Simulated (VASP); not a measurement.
Calculation: r2SCAN meta-GGA, VASP's PBE PAW potentials (set 64) (plane waves; VASP 6.6.1).

A VASP calculation is set up with these files.

**KPOINTS**
```
Automatic
0
Gamma
 10 10 10
```

**INCAR**
```
! general
SYSTEM  = HgSe
PREC    = Accurate
ENCUT   = 520
LREAL   = .False.
LASPH   = .True.

! electronic loop
EDIFF   = 1E-7
NELM    = 100
ALGO    = Normal   ! blocked Davidson
LMAXMIX = 6
LMIXTAU = .True.

! smearing
ISMEAR  = 1   ! Methfessel-Paxton
SIGMA   = 0.1   ! width (eV)

! functional
METAGGA = R2SCAN

! ions
ISIF    = 2   ! forces and stress, cell fixed

! output
LWAVE   = .False.
LCHARG  = .False.
```

**POSCAR**
```
HgSe
4.4220380
  0.0000000000   0.7071067736   0.7071067736
  0.7071067736   0.0000000000   0.7071067736
  0.7071067736   0.7071067736   0.0000000000
Hg Se
1 1
Cartesian
  0.0000000000   0.0000000000   0.0000000000
  0.3535533868   0.3535533868   0.3535533868
```

POTCAR, in this order: Hg Se (PBE.64 set). Program: vasp_std.

Output of the run:

### OSZICAR
```
       N       E                     dE             d eps       ncg     rms          rms(c)
DAV:   1     0.518425525891E+02    0.51843E+02   -0.85908E+03  1222   0.124E+03
DAV:   2    -0.641765550019E+02   -0.11602E+03   -0.10917E+03  1337   0.283E+02
DAV:   3    -0.695540691712E+02   -0.53775E+01   -0.53529E+01  1462   0.626E+01
DAV:   4    -0.695841566724E+02   -0.30088E-01   -0.30081E-01  1282   0.479E+00
DAV:   5    -0.695843145066E+02   -0.15783E-03   -0.15783E-03  1467   0.336E-01    0.662E+00
DAV:   6    -0.640178519447E+02    0.55665E+01   -0.36356E+00  1237   0.294E+01    0.915E+00
DAV:   7    -0.641388210674E+02   -0.12097E+00   -0.27925E-01  1222   0.644E+00    0.555E+00
DAV:   8    -0.640231427910E+02    0.11568E+00   -0.16796E-01  1297   0.405E+00    0.123E+00
DAV:   9    -0.641409420376E+02   -0.11780E+00   -0.75406E-02  1232   0.265E+00    0.504E-01
DAV:  10    -0.641346875862E+02    0.62545E-02   -0.60233E-03  1252   0.928E-01    0.265E-01
DAV:  11    -0.641397538537E+02   -0.50663E-02   -0.56471E-03  1247   0.820E-01    0.111E-01
DAV:  12    -0.641419922274E+02   -0.22384E-02   -0.13466E-03  1297   0.328E-01    0.623E-02
DAV:  13    -0.641399034465E+02    0.20888E-02   -0.18666E-03  1222   0.422E-01    0.542E-02
DAV:  14    -0.641414752526E+02   -0.15718E-02   -0.22774E-04  1242   0.135E-01    0.282E-02
DAV:  15    -0.641420327918E+02   -0.55754E-03   -0.21769E-04  1232   0.141E-01    0.152E-02
DAV:  16    -0.641421589825E+02   -0.12619E-03   -0.11038E-04  1227   0.937E-02    0.192E-03
DAV:  17    -0.641421664705E+02   -0.74880E-05   -0.51693E-06  1282   0.202E-02    0.360E-03
DAV:  18    -0.641421668682E+02   -0.39765E-06   -0.17722E-06  1257   0.139E-02    0.170E-03
DAV:  19    -0.641421672563E+02   -0.38816E-06   -0.63084E-07  1252   0.819E-03    0.656E-04
DAV:  20    -0.641421673770E+02   -0.12064E-06   -0.43108E-08   921   0.232E-03    0.267E-04
DAV:  21    -0.641421673879E+02   -0.10937E-07   -0.87104E-09   646   0.724E-04
   1 F= -.64142167E+02 E0= -.64142231E+02  d E =0.191954E-03
```

**OUTCAR**
```
------------------------ aborting loop because EDIFF is reached ----------------------------------------
  FORCE on cell =-STRESS in cart. coord.  units (eV):
  Direction    XX          YY          ZZ          XY          YZ          ZX
  --------------------------------------------------------------------------------------
  Total       -0.5294243     -0.5294243     -0.5294243      0.0000000     -0.0000000      0.0000000
  in kB      -13.8727351    -13.8727351    -13.8727351      0.0000000     -0.0000000      0.0000000
  external PRESSURE =     -13.8727351 kB  Pullay stress =       0.0000000 kB
  volume of cell :       61.14
      direct lattice vectors                 reciprocal lattice vectors
     0.000000000  3.126853023  3.126853023    -0.159905181  0.159905181  0.159905181
     3.126853023  0.000000000  3.126853023     0.159905181 -0.159905181  0.159905181
     3.126853023  3.126853023  0.000000000     0.159905181  0.159905181 -0.159905181
 POSITION                                       TOTAL-FORCE (eV/Angst)
 -----------------------------------------------------------------------------------
      0.00000      0.00000      0.00000         0.000000      0.000000      0.000000
      1.56343      1.56343      1.56343        -0.000000     -0.000000     -0.000000
 -----------------------------------------------------------------------------------
    total drift:                                0.000000      0.000000      0.000000
  FREE ENERGIE OF THE ION-ELECTRON SYSTEM (eV)
  ---------------------------------------------------
  free  energy   TOTEN  =       -64.1421673879 eV

  energy  without entropy=      -64.1423593417  energy(sigma->0) =      -64.14223137
```
(Selected blocks of OUTCAR.)

OUTCAR:
```
 val. band max:        0.5957072817   @ k =   0.1000   0.0000   0.0000

 cond. band min:       0.6851581484   @ k =   0.0000   0.0000   0.0000


 Fermi energy:         0.6830076951

 k-point     1 :       0.0000    0.0000    0.0000
  band No.  band energies     occupation
      1     -12.6870      2.00000
      2      -6.2563      2.00000
      3      -6.2563      2.00000
      4      -6.2563      2.00000
      5      -5.6058      2.00000
      6      -5.6058      2.00000
      7      -0.0638      2.00000
      8       0.6852      0.96361
      9       0.6852      0.96361
     10       0.6852      0.96360
     11       6.7194      0.00000
     12       6.7194      0.00000
     13       6.7194      0.00000

 k-point     2 :       0.1000    0.0000    0.0000
  band No.  band energies     occupation
      1     -12.6503      2.00000
      2      -6.2387      2.00000
      3      -6.2387      2.00000
      4      -6.2340      2.00000
      5      -5.6070      2.00000
      6      -5.6070      2.00000
      7      -0.7767      2.00000
      8       0.5957      2.01288
      9       0.5957      2.01288
     10       1.2475     -0.00000
     11       6.3981      0.00000
     12       6.8517      0.00000
     13       6.8517      0.00000

 k-point     3 :       0.2000    0.0000    0.0000
  band No.  band energies     occupation
      1     -12.5524      2.00000
      2      -6.1949      2.00000
      3      -6.1949      2.00000
      4      -6.1481      2.00000
      5      -5.6063      2.00000
      6      -5.6063      2.00000
      7      -1.8376      2.00000
      8       0.3729      2.00010
      9       0.3729      2.00010
     10       1.8077     -0.00000
     11       6.2318      0.00000
     12       7.1409      0.00000
     13       7.1409      0.00000

 k-point     4 :       0.3000    0.0000    0.0000
  band No.  band energies     occupation
      1     -12.4279      2.00000
      2      -6.1464      2.00000
      3      -6.1464      2.00000
...
```

Unless said otherwise, spin-orbit coupling is left out, though it shifts the bands of the heavy elements here.

The compound is HgSe in the zinc blende structure. This cell is one point of a volume scan, at 1.03 of the reference volume.
